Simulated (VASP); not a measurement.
## A VASP study of CoO (r2SCAN): structure first, properties next

Aim: relax CoO, then compute properties on the relaxed cell. The steps: magnetic start: ferromagnetic, magnetic start: antiferromagnetic, q = (0, 0, 1/2), magnetic start: antiferromagnetic, q = (1/2, 1/2, 0), the orders side by side, full relaxation (r2SCAN), second relaxation, density, ELF and potential (r2SCAN), band structure (r2SCAN), density of states (r2SCAN), zone-centre phonons (r2SCAN) and independent-particle dielectric function (r2SCAN). The start is a cell from a database of measured crystal structures.

Program: VASP 6.6.1. Level of theory: r2SCAN, spin-polarised from a ferromagnetic start (one magnetic atom a cell); plane waves and PAW (Co, O), in the first sound run; inputs show where later runs differ. Results are calculated unless marked as measured.

**1. The starting structure**

Symmetry: Fm-3m, No. 225, cubic system. Conventional cell: a = 4.263 Å, b = 4.263 Å, c = 4.263 Å, α = 90.00°, β = 90.00°, γ = 90.00°. Nearest to Co lie 6 O at 2.13 Å. O has 6 Co at 2.13 Å nearest. Farther neighbours and most contacts between anions are not listed.

Coordinates:

```xyz
2
Lattice="0.0000 2.1315 2.1315 2.1315 0.0000 2.1315 2.1315 2.1315 0.0000" Properties=species:S:1:pos:R:3 pbc="T T T"
Co    0.0000    0.0000    0.0000
O     2.1315    2.1315    2.1315
```

**2. Magnetic start: ferromagnetic**

The properties of a magnet depend on its order, so a few collinear patterns are compared first on the cell as listed, beginning with all moments parallel. r2SCAN adds the kinetic-energy density, costs more than a GGA and is run with LASPH.

Contents of INCAR:

```
SYSTEM = CoO
PREC = Accurate
ENCUT = 520
EDIFF = 1E-06
NELM = 100
ISMEAR = 0
SIGMA = 0.05
LREAL = .FALSE.
ALGO = Normal
METAGGA = R2SCAN
LASPH = .TRUE.
NBANDS = 16
ISPIN = 2
MAGMOM = 2 0
LMAXMIX = 4
LORBIT = 11
LWAVE = .FALSE.
LCHARG = .FALSE.
KPAR = 4
ISIF = 2
```

Contents of POSCAR:

```
CoO
1.0
    0.0000000000      2.1315000000      2.1315000000
    2.1315000000      0.0000000000      2.1315000000
    2.1315000000      2.1315000000      0.0000000000
Co O
1 1
Direct
    0.0000000000      0.0000000000      0.0000000000
    0.5000000000      0.5000000000      0.5000000000
```

Contents of KPOINTS:

```
Automatic mesh
0
Gamma
9 9 9
0 0 0
```

PAW data sets: Co and O (PBE family, release 64).

Run with:

```
$ mpirun -np 4 vasp_std
```

What it wrote:

```text
[banner, memory and clock lines left out]
running    4 mpi-ranks, on    1 nodes
 distrk:  each k-point on    1 cores,    4 groups
 distr:  one band on    1 cores,    1 groups

 POSCAR found type information on POSCAR CoO
 POSCAR found :  2 types and       2 ions
|                                                                             |
|               ----> ADVICE to this user running VASP <----                  |
|                                                                             |
|     You enforced a specific xc type in the INCAR file but a different       |
|     [... a line on the potential file left out ...]
|     I HOPE YOU KNOW WHAT YOU ARE DOING!                                     |
|                                                                             |

 LDA part: xc-table for (None), standard interpolation
 POSCAR, INCAR and KPOINTS ok, starting setup
 FFT: planning ... GRIDC
 FFT: planning ... GRID_SOFT
 FFT: planning ... GRID
 WAVECAR not read
 entering main loop
       N       E                     dE             d eps       ncg     rms          rms(c)
DAV:   1     0.644921246470E+02    0.64492E+02   -0.68240E+03  2256   0.110E+03
DAV:   2    -0.225776607058E+02   -0.87070E+02   -0.74959E+02  2440   0.238E+02
DAV:   3    -0.268392717405E+02   -0.42616E+01   -0.42055E+01  2824   0.577E+01
DAV:   4    -0.268881313790E+02   -0.48860E-01   -0.48848E-01  2832   0.586E+00
DAV:   5    -0.268894866891E+02   -0.13553E-02   -0.13553E-02  2968   0.938E-01    0.177E+01
DAV:   6    -0.219516015109E+02    0.49379E+01   -0.22957E+01  2608   0.837E+01    0.219E+01
DAV:   7    -0.210648082129E+02    0.88679E+00   -0.67761E+00  2776   0.535E+01    0.892E+00
DAV:   8    -0.210481311506E+02    0.16677E-01   -0.30284E-01  3128   0.687E+00    0.401E+00
DAV:   9    -0.210591269799E+02   -0.10996E-01   -0.17220E-01  3320   0.620E+00    0.113E+00
DAV:  10    -0.210505180819E+02    0.86089E-02   -0.23973E-02  2968   0.223E+00    0.678E-01
DAV:  11    -0.210492302912E+02    0.12878E-02   -0.14247E-02  3016   0.122E+00    0.222E-01
DAV:  12    -0.210487580301E+02    0.47226E-03   -0.94587E-04  2936   0.348E-01    0.630E-02
DAV:  13    -0.210487392558E+02    0.18774E-04   -0.20275E-04  2720   0.131E-01    0.258E-02
DAV:  14    -0.210487601779E+02   -0.20922E-04   -0.34467E-05  2800   0.583E-02    0.204E-02
DAV:  15    -0.210487584655E+02    0.17124E-05   -0.96416E-06  3144   0.338E-02    0.730E-03
DAV:  16    -0.210487584221E+02    0.43427E-07   -0.16181E-06  1816   0.217E-02
   1 F= -.21048758E+02 E0= -.21046389E+02  d E =-.473952E-02  mag=     3.0001
```

Wall time 27 s (4 MPI ranks of Intel Xeon Platinum 8259CL at 2.50GHz (Skylake/Cascade Lake), shared host); peak memory 0.6 GiB; 1.7 min of CPU time.

The logs omit lines about the potential files and the build; timing stands in the text.

OUTCAR, selected parts (step 2):

```text
ion  position               nearest neighbor table
   1  0.000  0.000  0.000-   2 2.13   2 2.13   2 2.13   2 2.13   2 2.13   2 2.13
   2  0.500  0.500  0.500-   1 2.13   1 2.13   1 2.13   1 2.13   1 2.13   1 2.13

  LATTYP: Found a face centered cubic cell.
 ALAT       =     4.2630000000

 Subroutine GETGRP returns: Found 48 space group operations
 (whereof 48 operations were pure point group operations)

The static configuration has the point symmetry O_h .

 Found     35 irreducible k-points:

   k-points           NKPTS =     35   k-points in BZ     NKDIM =     35   number of bands    NBANDS=     16

   dimension x,y,z NGX =    24 NGY =   24 NGZ =   24
   dimension x,y,z NGXF=    48 NGYF=   48 NGZF=   48

   ENCUT  =  520.0 eV  38.22 Ry    6.18 a.u.   5.60  5.60  5.60*2*pi/ulx,y,z

   NELECT =      15.0000    total number of electrons

 k-points in reciprocal lattice and weights: Automatic mesh
   0.00000000  0.00000000  0.00000000       0.001
   0.11111111  0.00000000  0.00000000       0.011
   0.22222222  0.00000000  0.00000000       0.011
   0.33333333  0.00000000  0.00000000       0.011
   0.44444444  0.00000000  0.00000000       0.011
   0.11111111  0.11111111  0.00000000       0.008
   0.22222222  0.11111111  0.00000000       0.033
   0.33333333  0.11111111  0.00000000       0.033
   0.44444444  0.11111111  0.00000000       0.033
[...]
-0.33333333  0.44444444  0.11111111       0.033
  -0.33333333  0.44444444  0.22222222       0.033

 average (electrostatic) potential at core
       1 -86.0848       2 -71.5155

 E-fermi :   7.7448

 spin component 1
 k-point     1 :       0.0000    0.0000    0.0000
  band No.  band energies     occupation
    ...
      5       4.1207      1.00000
      6       4.1208      1.00000
      7       4.4684      1.00000
      8       4.4684      1.00000
      9       4.4684      1.00000
     10       9.1154      0.00000
     11      25.2709      0.00000
     12      26.3761      0.00000
     13      26.3762      0.00000
     14      26.3762      0.00000
    ...

 k-point     2 :       0.1111    0.0000    0.0000
  band No.  band energies     occupation
    ...
      5       4.1552      1.00000
      6       4.1553      1.00000
      7       4.6404      1.00000
      8       5.2289      1.00000
      9       5.2289      1.00000
     10       9.9338      0.00000
     11      23.0033      0.00000
     12      25.9640      0.00000
     13      25.9641      0.00000
     14      27.4764      0.00000
    ...

 k-point     3 :       0.2222    0.0000    0.0000
  band No.  band energies     occupation
    ...
      5       4.3499      1.00000
      6       4.3500      1.00000
      7       4.8591      1.00000
      8       6.1714      1.00000
      9       6.1715      1.00000
     10      11.4828      0.00000
     11      20.4000      0.00000
     12      24.4604      0.00000
     13      24.4605      0.00000
     14      27.8874      0.00000
    ...

 k-point     4 :       0.3333    0.0000    0.0000
  band No.  band energies     occupation
    ...
      5       4.5837      1.00000
      6       4.5837      1.00000
      7       5.1450      1.00000
      8       6.9253      1.00000
      9       6.9253      1.00000
     10      12.7621      0.00000
     11      18.5411      0.00000
     12      22.8756      0.00000
     13      22.8757      0.00000
     14      28.2677      0.00000
    ...

 k-point     5 :       0.4444    0.0000    0.0000
  band No.  band energies     occupation
    ...
      5       4.7418      1.00000
      6       4.7419      1.00000
      7       5.3770      1.00000
      8       7.3496      1.00000
      9       7.3497      1.00000
     10      13.2704      0.00000
     11      17.7840      0.00000
     12      21.9532      0.00000
     13      21.9533      0.00000
     14      28.7373      0.00000
    ...

 k-point     6 :       0.1111    0.1111    0.0000
  band No.  band energies     occupation
    ...
      5       3.7505      1.00000
      6       4.0290      1.00000
      7       4.9526      1.00000
      8       4.9526      1.00000
      9       5.1644      1.00000
     10      10.2502      0.00000
     11      23.1557      0.00000
     12      25.3427      0.00000
     13      25.3427      0.00000
     14      26.3223      0.00000
    ...

  Total       -0.9151922     -0.9151922     -0.9151922      0.0000000      0.0000000      0.0000000
  in kB      -75.7071440    -75.7071440    -75.7071440      0.0000000      0.0000000      0.0000000
  external PRESSURE =     -75.7071440 kB  Pullay stress =       0.0000000 kB

  energy-cutoff  :      520.00
  volume of cell :       19.37
      direct lattice vectors                 reciprocal lattice vectors
     0.000000000  2.131500000  2.131500000    -0.234576589  0.234576589  0.234576589
     2.131500000  0.000000000  2.131500000     0.234576589 -0.234576589  0.234576589
     2.131500000  2.131500000  0.000000000     0.234576589  0.234576589 -0.234576589

 POSITION                                       TOTAL-FORCE (eV/Angst)
 -----------------------------------------------------------------------------------
      0.00000      0.00000      0.00000         0.000000      0.000000      0.000000
      2.13150      2.13150      2.13150         0.000000      0.000000      0.000000
 -----------------------------------------------------------------------------------
    total drift:                                0.000000     -0.000000     -0.000000

  FREE ENERGIE OF THE ION-ELECTRON SYSTEM (eV)
  ---------------------------------------------------
  free  energy   TOTEN  =       -21.0487584221 eV

  energy  without entropy=      -21.0440189047  energy(sigma->0) =      -21.04638866

 total charge
# of ion       s       p       d       tot
------------------------------------------
    1        0.295   0.364   7.102   7.762
    2        1.556   3.474   0.000   5.030
--------------------------------------------------
tot          1.852   3.838   7.102  12.792

 magnetization (x)
# of ion       s       p       d       tot
------------------------------------------
    1        0.023   0.019   2.651   2.694
    2        0.028   0.259   0.000   0.288
--------------------------------------------------
tot          0.052   0.279   2.651   2.981

[... 6 further parts left out ...]
```

The k-mesh is coarse for a metal. The PAW data sets were made with PBE, which is usual practice but a small mismatch for other functionals. At this level the cell is under a tension of 7.6 GPa, so at these settings it is away from equilibrium. Oxides and halides of Co are often magnetic insulators, so a metal at this level, without U or exact exchange, may be an artefact; some of them are metals or half-metals in truth.

This step gave:

```yaml
scf_cycles: 16
electrons: 15
bands: 16
irreducible_k_points: 35
symmetry_operations: 48
free_energy_toten: -21.05 eV
energy_at_zero_smearing: -21.05 eV
fermi_energy: 7.745 eV
pressure: -7.571 GPa
moment_of_the_cell_from_the_last_line_of_the_log: 3.000 μB
metallic_judged_on_the_points_sampled: yes
```

Spin moment in the PAW sphere by atom:

```csv
atom,spin moment in the PAW sphere (μB)
Co1,2.69
O2,0.29
```

The run ends ferromagnetic with a largest moment of 2.69 μB, and the mesh shows no gap.

**3. Magnetic start: antiferromagnetic, q = (0, 0, 1/2)**

This step: r2SCAN, spin-polarised from an antiferromagnetic start; plane waves and PAW (Co, O) (VASP 6.6.1).

System of this step: CoO. Symmetry: Fm-3m, No. 225, cubic system. The conventional cell has a = 4.263 Å, b = 4.263 Å, c = 4.263 Å, α = 90.00°, β = 90.00°, γ = 90.00°. Nearest to Co lie 6 O at 2.13 Å. Nearest to O lie 6 Co at 2.13 Å. Farther neighbours and most contacts between anions are not listed.

Next, a pattern with opposite moments, which needs a doubled cell; q is given in the reciprocal vectors of the primitive cell.

INCAR: that of step 2 with these lines changed.

```diff
@@ -11,5 +11,5 @@
 LASPH = .TRUE.
-NBANDS = 16
+NBANDS = 23
 ISPIN = 2
-MAGMOM = 2 0
+MAGMOM = 2 -2 0 0
 LMAXMIX = 4
```

Contents of POSCAR:

```
CoO
1.0
    0.0000000000      2.1315000000      2.1315000000
    2.1315000000      0.0000000000      2.1315000000
    4.2630000000      4.2630000000      0.0000000000
Co O
2 2
Direct
    0.0000000000      0.0000000000      0.0000000000
    0.0000000000      0.0000000000      0.5000000000
    0.5000000000      0.5000000000      0.2500000000
    0.5000000000      0.5000000000      0.7500000000
```

KPOINTS is that of step 2.

Run with:

```
$ mpirun -np 4 vasp_std
```

What it wrote:

```text
[banner, memory and clock lines left out]
running    4 mpi-ranks, on    1 nodes
 distrk:  each k-point on    1 cores,    4 groups
 distr:  one band on    1 cores,    1 groups

 POSCAR found type information on POSCAR CoO
 POSCAR found :  2 types and       4 ions
 [... a notice as in an earlier step ...]

 LDA part: xc-table for (None), standard interpolation
 POSCAR, INCAR and KPOINTS ok, starting setup
 FFT: planning ... GRIDC
 FFT: planning ... GRID_SOFT
 FFT: planning ... GRID
 WAVECAR not read
 entering main loop
       N       E                     dE             d eps       ncg     rms          rms(c)
DAV:   1     0.227868407863E+03    0.22787E+03   -0.14420E+04  7892   0.164E+03
DAV:   2    -0.273733704613E+02   -0.25524E+03   -0.23237E+03  8254   0.356E+02
DAV:   3    -0.531240895670E+02   -0.25751E+02   -0.24597E+02  9213   0.132E+02
DAV:   4    -0.537541058559E+02   -0.63002E+00   -0.62713E+00  8841   0.214E+01
DAV:   5    -0.537775183823E+02   -0.23413E-01   -0.23410E-01 11232   0.375E+00    0.237E+01
DAV:   6    -0.439185977765E+02    0.98589E+01   -0.49625E+01 10233   0.117E+02    0.307E+01
DAV:   7    -0.421312094669E+02    0.17874E+01   -0.20933E+01  8873   0.822E+01    0.121E+01
DAV:   8    -0.423058652565E+02   -0.17466E+00   -0.17977E+00  9046   0.108E+01    0.657E+00
DAV:   9    -0.426867700957E+02   -0.38090E+00   -0.27053E+00 12342   0.161E+01    0.282E+00
DAV:  10    -0.427423952194E+02   -0.55625E-01   -0.12979E-01 11759   0.655E+00    0.160E+00
DAV:  11    -0.427996703450E+02   -0.57275E-01   -0.58959E-02 10936   0.351E+00    0.959E-01
DAV:  12    -0.428144048340E+02   -0.14734E-01   -0.78446E-03 10889   0.129E+00    0.530E-01
DAV:  13    -0.428152306815E+02   -0.82585E-03   -0.24369E-03 11655   0.116E+00    0.310E-01
DAV:  14    -0.428176271115E+02   -0.23964E-02   -0.21495E-03 11484   0.497E-01    0.906E-02
DAV:  15    -0.428177538629E+02   -0.12675E-03   -0.28225E-04 11860   0.229E-01    0.274E-02
DAV:  16    -0.428177669069E+02   -0.13044E-04   -0.25037E-05 10143   0.827E-02    0.141E-02
DAV:  17    -0.428177586017E+02    0.83052E-05   -0.29967E-06  8156   0.285E-02    0.560E-03
DAV:  18    -0.428177614797E+02   -0.28780E-05   -0.12650E-06  4654   0.173E-02    0.264E-03
DAV:  19    -0.428177615610E+02   -0.81284E-07   -0.26415E-07  4162   0.875E-03
   1 F= -.42817762E+02 E0= -.42817762E+02  d E =-.250845E-13  mag=     0.0000
```

Elapsed: 2.5 min, on 4 MPI ranks; peak memory 1.1 GiB.

From OUTCAR (step 3):

```text
  LATTYP: Found a trigonal (rhomboedric) cell.
 ALAT       =     5.2210873867
 COS(alpha) =     0.8333333333

 Subroutine GETGRP returns: Found 12 space group operations
 (whereof 12 operations were pure point group operations)

The static configuration has the point symmetry D_3d.

 Found     85 irreducible k-points:

   k-points           NKPTS =     85   k-points in BZ     NKDIM =     85   number of bands    NBANDS=     23

   dimension x,y,z NGX =    24 NGY =   24 NGZ =   48
   dimension x,y,z NGXF=    48 NGYF=   48 NGZF=   96

   ENCUT  =  520.0 eV  38.22 Ry    6.18 a.u.   5.60  5.60 11.21*2*pi/ulx,y,z

   NELECT =      30.0000    total number of electrons

 E-fermi :   7.8446

 spin component 1
 k-point     1 :       0.0000    0.0000    0.0000
  band No.  band energies     occupation
    ...
     11       4.9875      1.00000
     12       5.7365      1.00000
     13       5.7367      1.00000
     14       6.7262      1.00000
     15       6.7281      1.00000
     16       8.7312      0.00000
     17       9.4950      0.00000
     18      10.5019      0.00000
     19      10.5024      0.00000
     20      13.4815      0.00000
    ...

 k-point     2 :       0.1111    0.0000    0.0000
  band No.  band energies     occupation
    ...
     11       5.2956      1.00000
     12       6.0365      1.00000
     13       6.0782      1.00000
     14       6.7073      1.00000
     15       6.8564      1.00000
     16       8.7431      0.00000
     17      10.2958      0.00000
     18      10.3495      0.00000
     19      10.3730      0.00000
     20      14.2363      0.00000
    ...

 k-point     3 :       0.2222    0.0000    0.0000
  band No.  band energies     occupation
    ...
     11       5.4288      1.00000
     12       6.2490      1.00000
     13       6.3337      1.00000
     14       6.6961      1.00000
     15       7.2164      1.00000
     16       8.8094      0.00000
     17      10.2042      0.00000
     18      10.2283      0.00000
     19      11.8820      0.00000
     20      15.5073      0.00000
    ...

 k-point     4 :       0.3333    0.0000    0.0000
  band No.  band energies     occupation
    ...
     11       5.4427      1.00000
     12       6.1719      1.00000
     13       6.3355      1.00000
     14       6.7507      1.00000
     15       7.4862      1.00000
     16       8.9282      0.00000
     17      10.2994      0.00000
     18      10.4368      0.00000
     19      13.1132      0.00000
     20      15.4053      0.00000
    ...

  Total       -1.1061932     -1.1061932     -1.1061932     -0.0668378      0.0668378      0.0668378
  in kB      -45.7536312    -45.7536312    -45.7536312     -2.7645016      2.7645016      2.7645016
  external PRESSURE =     -45.7536312 kB  Pullay stress =       0.0000000 kB

  energy-cutoff  :      520.00
  volume of cell :       38.74
      direct lattice vectors                 reciprocal lattice vectors
     0.000000000  2.131500000  2.131500000    -0.234576589  0.234576589  0.234576589
     2.131500000  0.000000000  2.131500000     0.234576589 -0.234576589  0.234576589
     4.263000000  4.263000000  0.000000000     0.117288295  0.117288295 -0.117288295

 POSITION                                       TOTAL-FORCE (eV/Angst)
 -----------------------------------------------------------------------------------
      0.00000      0.00000      0.00000         0.000000      0.000000     -0.000000
      2.13150      2.13150      0.00000        -0.000000      0.000000      0.000000
      2.13150      2.13150      2.13150        -0.000000     -0.000000      0.000000
      4.26300      4.26300      2.13150         0.000000      0.000000     -0.000000
 -----------------------------------------------------------------------------------
    total drift:                                0.000000     -0.000000     -0.000000

  FREE ENERGIE OF THE ION-ELECTRON SYSTEM (eV)
  ---------------------------------------------------
  free  energy   TOTEN  =       -42.8177615610 eV

  energy  without entropy=      -42.8177615610  energy(sigma->0) =      -42.81776156

 total charge
# of ion       s       p       d       tot
------------------------------------------
    1        0.294   0.362   7.115   7.771
    2        0.294   0.362   7.115   7.771
    3        1.560   3.468   0.000   5.029
    4        1.560   3.468   0.000   5.029
--------------------------------------------------
tot          3.708   7.661  14.230  25.600

 magnetization (x)
# of ion       s       p       d       tot
------------------------------------------
    1        0.009   0.004   2.581   2.594
    2       -0.009  -0.004  -2.581  -2.594
    3        0.000   0.000   0.000   0.000
    4        0.000   0.000   0.000   0.000
--------------------------------------------------
tot          0.000   0.000   0.000   0.000

[... 6 further parts left out ...]
```

The gap is read on the k-mesh alone, so it is an upper bound where the band edges lie off the mesh, and a coarse mesh can show a gap where there is none. At this level the cell is under a tension of 4.6 GPa, so at these settings it is away from equilibrium.

Numbers from this step:

| Item | Value |
| --- | --- |
| SCF cycles | 19 |
| electrons | 30 |
| bands | 23 |
| irreducible k-points | 85 |
| symmetry operations | 12 |
| free energy (TOTEN) | -42.82 eV |
| Fermi energy | 7.845 eV |
| pressure | -4.575 GPa |
| metallic, judged on the points sampled | no |
| valence top at k | 0.4444, 0, 0 |
| conduction bottom at k | 0, 0, 0.4444 |
| least direct gap at k | 0.4444, 0, 0 |
| gap on the k-mesh | 0.9214 eV |
| least direct gap on the k-mesh | 1.424 eV |

Spin moment in the PAW sphere by atom:

```csv
atom,spin moment in the PAW sphere (μB)
Co1,2.59
Co2,-2.59
O3,0.00
O4,0.00
```

The energy lies -181.2 meV an atom from the first pattern. The run ends antiferromagnetic with a largest moment of 2.59 μB, and the mesh shows a gap of 0.92 eV.

(Continued in part 2 of 6.)

[Lines on the potential files, build, host, timing and source positions are cut from VASP's logs without a mark.]

[Logs are printed without paths, hosts, clocks, repeated set-up lines and the standing remarks that a program may print on its own settings, such as how far it seeks lower states.]

[Hosts, paths, dates, database ids (printed as entryN), source tags and the programs' standing remarks are cut or masked in the printed files.]

[A measured line is paired with the nearest computed mode of its activity, which favours agreement.]

[In band tables of VASP the shares of atoms and orbitals are scaled to a sum of 1 inside the atoms' spheres.]
